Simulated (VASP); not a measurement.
A run of VASP 6.6.1 is set up as follows.

Contents of POSCAR:

```
SnClF
1.0
   12.0000000000      0.0000000000      0.0000000000
    0.0000000000     12.0000000000      0.0000000000
    0.0000000000      0.0000000000     11.0000000000
F Sn Cl
1 1 1
Direct
    0.3925875000      0.5323375000      0.4446863600
    0.5220791700      0.5885875000      0.5296954500
    0.6095791700      0.4149125000      0.5614954500
```

File INCAR.step1:

```
PREC = Accurate
ENCUT = 520
EDIFF = 1E-5
ISMEAR = 0
SIGMA = 0.01
LREAL = F
LASPH = T
NELM = 100
ALGO = Normal
ISIF = 2
LWAVE = T
LCHARG = F
GGA = PE
```

File INCAR.step2:

```
PREC = Accurate
ENCUT = 520
EDIFF = 1E-6
ISMEAR = 0
SIGMA = 0.01
LREAL = F
LASPH = T
NELM = 100
ALGO = Normal
ISIF = 2
LWAVE = F
LCHARG = F
GGA = PE
LHFCALC = T
HFSCREEN = 0.2
PRECFOCK = Fast
IVDW = 12
VDW_S6 = 1.0
VDW_S8 = 2.31
VDW_A1 = 0.383
VDW_A2 = 5.685
ISTART = 1
```

Contents of KPOINTS:

```
Automatic mesh
0
Gamma
  1 1 1
```

Potentials or basis: VASP PAW PBE potentials, release 64 (F, Sn_d, Cl).

Run with:

```sh
$ cat potpaw_PBE.64/F/POTCAR potpaw_PBE.64/Sn_d/POTCAR potpaw_PBE.64/Cl/POTCAR > POTCAR
$ cp INCAR.step1 INCAR
$ mpirun -np 1 vasp_gam > vasp.out
$ cp INCAR.step2 INCAR
$ mpirun -np 1 vasp_gam > vasp.out
```

(1) What does it give for the gap between the frontier levels?

(2) What does it give for the dispersion energy per atom?

(3) What does it give for the largest force?

Results:

(1) 4.59 eV.

(2) -0.017 eV.

(3) 0.238 eV/Å.

Caveat: the PAW data sets were made with another functional, which shifts forces and pressure a little; spin-orbit coupling is left out, which moves the levels of the heavy elements.

Time and hardware: the HSE06+D3(BJ) single point behind this (3 atoms in its input) took 7.5 min of wall time on one MPI rank of Intel Xeon Platinum 8559C (Emerald Rapids). The host was shared with other jobs, which can slow a run.
